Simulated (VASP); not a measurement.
F on the O site with six La neighbours (the other O site has four) in a 90-atom supercell of La$_{2}$O$_{3}$ (space group P-3m1). Computed with HSE06 screened hybrid, VASP's PBE PAW potentials (set 64) (plane waves; VASP 6.6.1). Numerical set-up: PREC = Normal, LREAL = Auto, EDIFF = 1E-5, 400 eV cut-off, 1×1×1 Γ-centred mesh, Gaussian smearing of 0.050 eV, potentials La O F.

The supercell is sampled at Γ alone, which is coarse: total energies, pressure and levels can be off, energies of defects by several tenths of an eV. The neutral defect ran spin-polarised, the +1 state and the host without spin.

The cell is small, and no image-charge or alignment corrections are applied, so charged states are rough. Cells without a magnetic element ran without spin where the electron count is even or the host is a metal, so triplet states are missed. The geometries are those relaxed with PBE.

| charge q | E(defect, q) − E(host) (eV) |
|---|---|
| +1 | -5.437 |
| 0 | 4.522 |

In the host supercell the valence-band maximum lies at 4.833 eV and the gap is 5.37 eV.

**Question.** With the elements' solids or diatomic molecules as reservoirs (μ(F) = -3.250 eV, μ(O) = -7.001 eV), what is the formation energy of the neutral defect?

**Answer.** E_f = 4.522 − (-3.250) + (-7.001) = 0.77 eV.

**Question.** Which of these charge states are stable as the Fermi level moves from the valence to the conduction band, and where are the transition levels above the valence-band maximum?

**Answer.** With E_f(q) = E(q) − E(host) + q(E_VBM + E_F) + const, the lowest state runs +1 → 0, with ε(+1/0) = 5.13 eV. This is so near the conduction-band edge (5.37 eV) that, given errors of several tenths of an eV, the run can't tell whether the neutral state is stable within the gap or the defect is a shallow donor. Negative states are not part of this set.

Runs of the series that failed, ran out of time, didn't relax or are held back are left out.

The cell's shape comes from a PBE relaxation. The neutral defect's total moment is imposed (NUPDOWN = 1), so this need not be the lowest spin state.
